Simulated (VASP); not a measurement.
# SrNiGe2 (R-3m) in VASP: notebook

The runs below take SrNiGe2 through single point, relaxation of cell and atoms, with PBEsol.

Program: VASP 6.6.1. These are calculated values, not measurements. Logs are shortened: lines on timing, memory, paths and dates and some standing lists are left out, and cuts for length are marked.

### 1 The cell of the first run

The structure is trigonal, space group R-3m (No. 166). The conventional cell has a = 4.025 Å, b = 4.025 Å, c = 16.850 Å, α = 90.00°, β = 90.00°, γ = 120.00°. Sr (site symmetry -3m) has 8 Ge at 3.11 to 3.54 Å and 6 Ni at 3.65 Å and 6 Sr at 4.02 Å within 4.1 Å. Within 3.2 Å of Ni (site symmetry -3m) lie 6 Ge at 2.44 Å. Within 3.2 Å of Ge (site symmetry 3m) lie 3 Ni at 2.44 Å and 3 Ge at 2.75 Å and 3 Sr at 3.11 Å.

### 2 Single point, PBEsol

File INCAR:

```
SYSTEM = SrNiGe2
PREC = Accurate
ENCUT = 520
EDIFF = 1E-6
ISMEAR = 0
SIGMA = 0.1
LREAL = .False.
LASPH = .True.
NELM = 60
ALGO = Normal
ISIF = 2
LWAVE = .False.
LCHARG = .True.
GGA = PS
LELF = .True.
LVHAR = .True.
NBANDS = 32
```

File KPOINTS:

```
regular mesh
0
Gamma
  6 6 6
  0 0 0
```

File POSCAR:

```
SrNiGe2
1.0
    2.0124042537      1.1618621376      5.6165434949
   -2.0124042537      1.1618621376      5.6165434949
    0.0000000000     -2.3237242752      5.6165434948
Sr Ni Ge
1 1 2
Direct
    0.5000000000      0.5000000000      0.5000000000
    0.0000000000      0.0000000000      0.0000000000
    0.2896234447      0.2896234447      0.2896234447
    0.7103765553      0.7103765553      0.7103765553
```

Potentials or basis: VASP PAW PBE potentials, release 64 (Sr_sv, Ni, Ge_d).

The run is started by

```bash
> cat potpaw_PBE.64/Sr_sv/POTCAR potpaw_PBE.64/Ni/POTCAR potpaw_PBE.64/Ge_d/POTCAR > POTCAR
> mpirun -np 1 vasp_std > vasp.out
```

OUTCAR:

```text
SYSTEM = SrNiGe2
   PREC = Accurate
   ENCUT = 520
   EDIFF = 1E-6
   ISMEAR = 0
   LREAL = .False.
   LASPH = .True.
   NELM = 60
   ISIF = 2
   GGA = PS

 ion  position               nearest neighbor table
   1  0.500  0.500  0.500-   3 3.11   4 3.11   3 3.11   3 3.11   4 3.11   4 3.11   4 3.54   3 3.54
                             2 3.65   2 3.65   2 3.65   2 3.65   2 3.65   2 3.65
   2  0.000  0.000  0.000-   4 2.44   3 2.44   4 2.44   4 2.44   3 2.44   3 2.44   1 3.65   1 3.65
                             1 3.65   1 3.65   1 3.65   1 3.65
   3  0.290  0.290  0.290-   2 2.44   2 2.44   2 2.44   4 2.75   4 2.75   4 2.75   1 3.11   1 3.11
                             1 3.11   1 3.54
   4  0.710  0.710  0.710-   2 2.44   2 2.44   2 2.44   3 2.75   3 2.75   3 2.75   1 3.11   1 3.11
                             1 3.11   1 3.54

  LATTYP: Found a trigonal (rhomboedric) cell.
 ALAT       =     6.0782608810
 COS(alpha) =     0.7807690951

  Lattice vectors:

 A1 = (   2.0124042537,   1.1618621376,   5.6165434949)
 A2 = (  -2.0124042537,   1.1618621376,   5.6165434949)
 A3 = (   0.0000000000,  -2.3237242752,   5.6165434948)

Analysis of symmetry for initial positions (statically):
=====================================================================
 Subroutine PRICEL returns:
 Original cell was already a primitive cell.

 Routine SETGRP: Setting up the symmetry group for a
 trigonal (rhombohedral) supercell.

 Subroutine GETGRP returns: Found 12 space group operations
 (whereof 12 operations were pure point group operations)
 out of a pool of 12 trial point group operations.

The static configuration has the point symmetry D_3d.

Analysis of symmetry for dynamics (positions and initial velocities):
=====================================================================
 Subroutine PRICEL returns:
 Original cell was already a primitive cell.

 Routine SETGRP: Setting up the symmetry group for a
 trigonal (rhombohedral) supercell.

 Subroutine GETGRP returns: Found 12 space group operations
 (whereof 12 operations were pure point group operations)
 out of a pool of 12 trial point group operations.

The dynamic configuration has the point symmetry D_3d.

 Subroutine INISYM returns: Found 12 space group operations
 (whereof 12 operations are pure point group operations),
 and found     1 'primitive' translations

----------------------------------------------------------------------------------------

                                     Primitive cell

  volume of cell :      78.7935

  direct lattice vectors                    reciprocal lattice vectors
     2.012404254  1.161862138  5.616543495     0.248459026  0.143447885  0.059348483
    -2.012404254  1.161862138  5.616543495    -0.248459026  0.143447885  0.059348483
     0.000000000 -2.323724275  5.616543495     0.000000000 -0.286895771  0.059348483

  length of vectors
     6.078260881  6.078260881  6.078260881     0.292970008  0.292970008  0.292970008

  position of ions in fractional coordinates (direct lattice)
     0.500000000  0.500000000  0.500000000
     0.000000000  0.000000000  0.000000000
     0.289623445  0.289623445  0.289623445
     0.710376555  0.710376555  0.710376555

  ion indices of the primitive-cell ions
   primitive index   ion index
                 1           1
                 2           2
                 3           3
                 4           4

----------------------------------------------------------------------------------------

 KPOINTS: regular mesh

Automatic generation of k-mesh.
 Grid dimensions read from file:
 generate k-points for:    6    6    6

 Generating k-lattice:

  Cartesian coordinates                     Fractional coordinates (reciprocal lattice)
     0.041409838  0.023907981  0.009891414     0.166666667  0.000000000 -0.000000000
    -0.041409838  0.023907981  0.009891414     0.000000000  0.166666667 -0.000000000
     0.000000000 -0.047815962  0.009891414     0.000000000  0.000000000  0.166666667

  Length of vectors
     0.048828335  0.048828335  0.048828335

  Shift w.r.t. Gamma in fractional coordinates (k-lattice)
     0.000000000  0.000000000  0.000000000

 Subroutine IBZKPT returns following result:
 ===========================================

 Found     32 irreducible k-points:

 Following reciprocal coordinates:
            Coordinates               Weight
  0.000000  0.000000  0.000000      1.000000
  0.166667 -0.000000  0.000000      6.000000
  0.333333 -0.000000  0.000000      6.000000
  0.500000 -0.000000  0.000000      3.000000
  0.166667  0.166667  0.000000      6.000000
  0.333333  0.166667  0.000000     12.000000
[... 16 lines left out ...]
  0.500000  0.500000  0.166667      6.000000
 -0.333333  0.500000  0.166667     12.000000
 [... further k-points ...]
   k-points           NKPTS =     32   k-points in BZ     NKDIM =     32   number of bands    NBANDS=     32
   number of dos      NEDOS =    301   number of ions     NIONS =      4
   total plane-waves  NPLWV = 110592
   dimension x,y,z NGX =    48 NGY =   48 NGZ =   48
   dimension x,y,z NGXF=    96 NGYF=   96 NGZF=   96
   ions per type =               1   1   2
   NGX,Y,Z   is equivalent  to a cutoff of  13.13, 13.13, 13.13 a.u.
   NGXF,Y,Z  is equivalent  to a cutoff of  26.26, 26.26, 26.26 a.u.
 SYSTEM =  SrNiGe2
   PREC   = accura    normal or accurate (medium, high low for compatibility)
   ISTART =      0    job   : 0-new  1-cont  2-samecut
   ICHARG =      2    charge: 1-file 2-atom 10-const
   ISPIN  =      1    spin polarized calculation?
   LNONCOLLINEAR =      F non collinear calculations
   LSORBIT =      F    spin-orbit coupling
   LASPH  =      T    aspherical Exc in radial PAW
   ENCUT  =  520.0 eV  38.22 Ry    6.18 a.u.  11.30 11.30 11.30*2*pi/ulx,y,z
   NELM   =     60;   NELMIN=  2; NELMDL= -5     # of ELM steps
   EDIFF  = 0.1E-05   stopping-criterion for ELM
   LREAL  =      F    real-space projection
   EDIFFG = 0.1E-04   stopping-criterion for IOM
   NSW    =      0    number of steps for IOM
   IBRION =     -1    ionic relax: 0-MD 1-quasi-New 2-CG
   NFREE  =      0    steps in history (QN), initial steepest desc. (CG)
   ISIF   =      2    stress and relaxation
   ISYM   =      2    0-nonsym 1-usesym 2-fastsym
   POTIM  = 0.5000    time-step for ionic-motion
   TEBEG  =    0.0;   TEEND  =   0.0 temperature during run
   PSTRESS=    0.0 pullay stress
   NELECT =      48.0000    total number of electrons
   NUPDOWN=      -1.0000    fix difference up-down
   EMIN   =  10.00;   EMAX   =-10.00  energy-range for DOS
   EFERMI =   0.00;   METHOD = LEGACY
   ISMEAR =     0;   SIGMA  =   0.10  broadening in eV -4-tet -1-fermi 0-gaus
   EFERMI_NEDOS =   21; number of points for ismear=-14 and -15
   IALGO  =     38    algorithm
   IMIX   =      4    mixing-type and parameters
     AMIX     =   0.40;   BMIX     =  1.00
     AMIX_MAG =   1.60;   BMIX_MAG =  1.00
  volume/ion in A,a.u.               =      19.70       132.93
  Fermi-wavevector in a.u.,A,eV,Ry     =   1.387795  2.622551 26.204463  1.925974
  Thomas-Fermi vector in A             =   2.511982
   LORBIT       =      0    0 simple, 1 ext, 2 COOP (PROOUT), +10 PAW based schemes
   GGA     = PS    functional components
   LHFCALC =     F    Hartree Fock is set to
   AEXX    =    0.0000 exact exchange contribution
   IVDW    =     0    specifies the selected vdW correction
   LEPSILON=     F    determine dielectric tensor
   LRPA    =     F    only Hartree local field effects (RPA)
 non-spin polarized calculation
 Gauss-broadening in eV      SIGMA  =   0.10
  energy-cutoff  :      520.00
  volume of cell :       78.79
 maximum number of plane-waves:      2150
 NGX is ok and might be reduce to    48
   NGX = 23   NGY = 23   NGZ = 23

 number of electron      48.0000001 magnetization

 Free energy of the ion-electron system (eV)
  ---------------------------------------------------
  ext. energy  EPLUGINS =         0.00000000
  ---------------------------------------------------
  free energy    TOTEN  =       -20.04695344 eV

  energy without entropy =      -20.03439807  energy(sigma->0) =      -20.04067576

 E-fermi :   5.5783     XC(G=0): -10.8670

 val. band max:        5.5727739582   @ k =   0.3333   0.1667   0.1667
 cond. band min:       5.5893644489   @ k =   0.5000   0.3333   0.3333
 fundamental gap:      0.0165904906
 Fermi energy:         5.5783168912

 k-point     1 :       0.0000    0.0000    0.0000
  band No.  band energies     occupation
      1     -29.4032      2.00000
      2     -18.7119      2.00000
      3     -18.7119      2.00000
      4     -18.6802      2.00000
      5     -18.6802      2.00000
      6     -18.6768      2.00000
[... 24 lines left out ...]
     31      11.2538      0.00000
     32      11.4402      0.00000

 k-point     2 :       0.1667   -0.0000    0.0000
  band No.  band energies     occupation
      1     -29.3971      2.00000
      2     -18.7102      2.00000
      3     -18.7044      2.00000
      4     -18.6815      2.00000
      5     -18.6748      2.00000
      6     -18.6723      2.00000
[... 24 lines left out ...]
     31      10.4130      0.00000
     32      11.4954      0.00000

 k-point     3 :       0.3333   -0.0000    0.0000
  band No.  band energies     occupation
      1     -29.3850      2.00000
      2     -18.7067      2.00000
      3     -18.6913      2.00000
      4     -18.6785      2.00000
      5     -18.6603      2.00000
      6     -18.6584      2.00000
[... 24 lines left out ...]
     31      11.3723      0.00000
     32      11.8258      0.00000

 k-point     4 :       0.5000   -0.0000    0.0000
  band No.  band energies     occupation
      1     -29.3790      2.00000
      2     -18.7050      2.00000
      3     -18.6923      2.00000
      4     -18.6572      2.00000
      5     -18.6511      2.00000
      6     -18.6438      2.00000
[... 654 lines left out ...]
     31      12.1094      0.00000
     32      12.4031      0.00000

 k-point    23 :       0.5000    0.5000    0.1667
  band No.  band energies     occupation
      1     -29.3849      2.00000
      2     -18.7071      2.00000
      3     -18.6897      2.00000
      4     -18.6790      2.00000
      5     -18.6597      2.00000
      6     -18.6591      2.00000
[... 24 lines left out ...]
     31      11.3234      0.00000
     32      12.6131      0.00000

 k-point    24 :      -0.3333    0.5000    0.1667
  band No.  band energies     occupation
      1     -29.3789      2.00000
      2     -18.7056      2.00000
      3     -18.6837      2.00000
      4     -18.6692      2.00000
      5     -18.6538      2.00000
      6     -18.6455      2.00000
[... 24 lines left out ...]
     31      12.1662      0.00000
     32      12.3148      0.00000

 [... further k-points ...]

------------------------ aborting loop because EDIFF is reached ----------------------------------------

  FORCE on cell =-STRESS in cart. coord.  units (eV):
  Direction    XX          YY          ZZ          XY          YZ          ZX
  --------------------------------------------------------------------------------------
  -------------------------------------------------------------------------------------
  Total        0.1949658      0.1949658      0.3049659      0.0000000      0.0000000      0.0000000
  in kB        3.9644130      3.9644130      6.2011425      0.0000000      0.0000000      0.0000000
  external PRESSURE =       4.7099895 kB  Pullay stress =       0.0000000 kB

 VOLUME and BASIS-vectors are now :
 -----------------------------------------------------------------------------
  energy-cutoff  :      520.00
  volume of cell :       78.79
      direct lattice vectors                 reciprocal lattice vectors
     2.012404254  1.161862138  5.616543495     0.248459026  0.143447885  0.059348483
    -2.012404254  1.161862138  5.616543495    -0.248459026  0.143447885  0.059348483
     0.000000000 -2.323724275  5.616543495     0.000000000 -0.286895771  0.059348483

 POSITION                                       TOTAL-FORCE (eV/Angst)
 -----------------------------------------------------------------------------------
      0.00000      0.00000      8.42482        -0.000000      0.000000      0.000000
      0.00000      0.00000      0.00000         0.000000      0.000000      0.000000
      0.00000      0.00000      4.88005         0.000000     -0.000000      0.035430
      0.00000      0.00000     11.96958         0.000000      0.000000     -0.035430
 -----------------------------------------------------------------------------------
    total drift:                                0.000000      0.000000     -0.000000

  FREE ENERGIE OF THE ION-ELECTRON SYSTEM (eV)
  ---------------------------------------------------
  free  energy   TOTEN  =       -20.0469534438 eV

  energy  without entropy=      -20.0343980742  energy(sigma->0) =      -20.04067576
```

It took 1.8 min on 1 thread of Intel Xeon 6975P-C (Granite Rapids), shared host; peak memory 0.36 GiB.

What came out:

```yaml
Free_energy: -20.0470 eV
Pressure: 0.5 GPa
Largest_force: 0.035 eV/Å
Band_gap_on_the_k_mesh: zero (bands 24 and 25 overlap by 2.08 eV)
```

Forces on the atoms (eV/Å):
```
Sr   0.000  0.000  0.000
Ni   0.000  0.000  0.000
Ge   0.000  0.000  0.035
Ge   0.000  0.000 -0.035
```

Caveat: the PAW data sets were made with another functional, which shifts forces and pressure a little. Spin polarisation is off, so any magnetic state and its effect on volume and gap are missing.

### 3 Relaxation of cell and atoms, PBEsol

This run uses another cell than the first one, of 19.56 Å³/atom.

File INCAR:

```
ALGO = Normal
EDIFF = 1E-6
EDIFFG = -0.04
ENCUT = 600
GGA = PS
IBRION = 2
ISIF = 3
ISMEAR = 0
LASPH = True
LCHARG = False
LREAL = False
LWAVE = False
NELM = 60
NSW = 90
PREC = Accurate
SIGMA = 0.1
```

File KPOINTS:

```
k-points
0
Gamma
  6 6 6
```

File POSCAR:

```
SrNiGe2
1.0
    1.8583016163      1.0728909384      6.5392223832
   -1.8583016163      1.0728909384      6.5392223832
    0.0000000000     -2.1457818769      6.5392223832
Sr Ni Ge
1 1 2
Direct
    0.5000000000      0.5000000000      0.5000000000
    0.0000000000      0.0000000000      0.0000000000
    0.2220000000      0.2220000000      0.2220000000
    0.7780000000      0.7780000000      0.7780000000
```

Potentials or basis: VASP PAW PBE potentials, release 64 (Sr_sv, Ni, Ge_d).

The run is started by

```bash
> cat potpaw_PBE.64/Sr_sv/POTCAR potpaw_PBE.64/Ni/POTCAR potpaw_PBE.64/Ge_d/POTCAR > POTCAR
> mpirun -np 1 vasp_std > vasp.out
```

Wall time 43 min (1 thread of Intel Xeon 6975P-C (Granite Rapids), shared host); peak memory 0.58 GiB.

It converged, with:

```
Free energy                           : -20.0472 eV
Relaxed volume                        : 19.79 Å³/atom
Relaxed cell                          : a = 6.080 Å, b = 6.080 Å, c = 6.080 Å, α = 38.75°, β = 38.75°, γ = 38.75°
Space group after relaxing (to 0.1 Å) : R-3m (No. 166)
Energy gained by relaxing             : 2684.8 meV/atom
Ionic steps                           : 24
Pressure after relaxing               : -0.2 GPa
Largest force after relaxing          : 0.005 eV/Å
Band gap on the k mesh                : zero (bands 24 and 25 overlap by 2.06 eV)
```

Forces in eV/Å, atoms in the order of the input:
```
Sr   0.000  0.000  0.000
Ni   0.000  0.000  0.000
Ge   0.000  0.000 -0.005
Ge   0.000  0.000  0.005
```

Stress tensor (GPa, compression positive):
```
-0.30  0.00  0.00
 0.00 -0.30  0.00
 0.00  0.00  0.12
```

The path:
| step | energy change (eV) | largest force (eV/Å) | pressure (GPa) | volume (Å³) |
| --- | --- | --- | --- | --- |
| 1 | 0.0000 | 6.7026 | 26.37 | 78.23 |
| 2 | -4.6826 | 1.8087 | -7.21 | 118.96 |
| 3 | -4.6770 | 2.0493 | -6.08 | 113.88 |
| 4 | -6.0571 | 2.5553 | -6.34 | 101.21 |
| 5 | -8.5093 | 0.9312 | 12.49 | 65.51 |
| 6 | -8.4747 | 2.7227 | 1.03 | 75.66 |
| 7 | -8.6717 | 2.0794 | 6.09 | 69.99 |
| 8 | -8.6650 | 1.8769 | 7.29 | 68.93 |
| 9 | -8.6892 | 1.1890 | 4.12 | 72.78 |
| 10 | -8.9456 | 0.4641 | 4.71 | 70.92 |
| 11 | -9.6023 | 0.5997 | -3.39 | 79.41 |
| 12 | -9.8628 | 0.3125 | -8.95 | 91.09 |
| 13 | -10.1728 | 0.0494 | -8.38 | 90.88 |
| 14 | -10.3643 | 0.4201 | -7.09 | 90.31 |
| 15 | -10.3914 | 0.6943 | -6.42 | 89.96 |
| 16 | -10.5671 | 0.7191 | -4.04 | 85.45 |
| 17 | -10.6791 | 0.7409 | 0.08 | 79.78 |
| 18 | -10.6831 | 0.7469 | 1.33 | 78.40 |
| 19 | -10.7139 | 0.4739 | 1.05 | 78.34 |
| 20 | -10.7359 | 0.0006 | 0.59 | 78.25 |
| 21 | -10.7359 | 0.0141 | 0.67 | 78.24 |
| 22 | -10.7381 | 0.0132 | 0.03 | 78.91 |
| 23 | -10.7383 | 0.0130 | -0.21 | 79.16 |
| 24 | -10.7392 | 0.0054 | -0.16 | 79.15 |

Final structure:
```
Sr Ni Ge
1.0
     2.01698    1.16450    5.61642
    -2.01698    1.16450    5.61642
     0.00000   -2.32900    5.61642
Sr Ni Ge
1 1 2
Direct
  0.50000 0.50000 0.50000
  0.00000 0.00000 0.00000
  0.28997 0.28997 0.28997
  0.71003 0.71003 0.71003
```

Levels at points of the mesh, in eV from the Fermi level:
```tsv
k point	band 20	band 21	band 22	band 23	band 24	band 25	band 26	band 27	band 28
(0.00, 0.00, 0.00)	-1.76	-1.76	-0.65	1.42	1.42	1.44	1.56	1.56	3.77
(0.50, 0.00, 0.00)	-2.40	-2.39	-1.79	-1.64	-0.66	-0.64	1.64	4.15	4.20
(0.50, 0.50, 0.00)	-2.32	-2.16	-1.84	-1.71	-1.05	1.35	2.48	2.57	2.84
(0.50, 0.50, 0.50)	-1.71	-1.71	0.42	0.78	0.78	1.00	1.22	2.21	2.21
```

Caveat: the PAW data sets were made with another functional, which shifts forces and pressure a little. Spin polarisation is off, so any magnetic state and its effect on volume and gap are missing.

The gap in the log of VASP goes by the Fermi energy; the results here count the filled bands.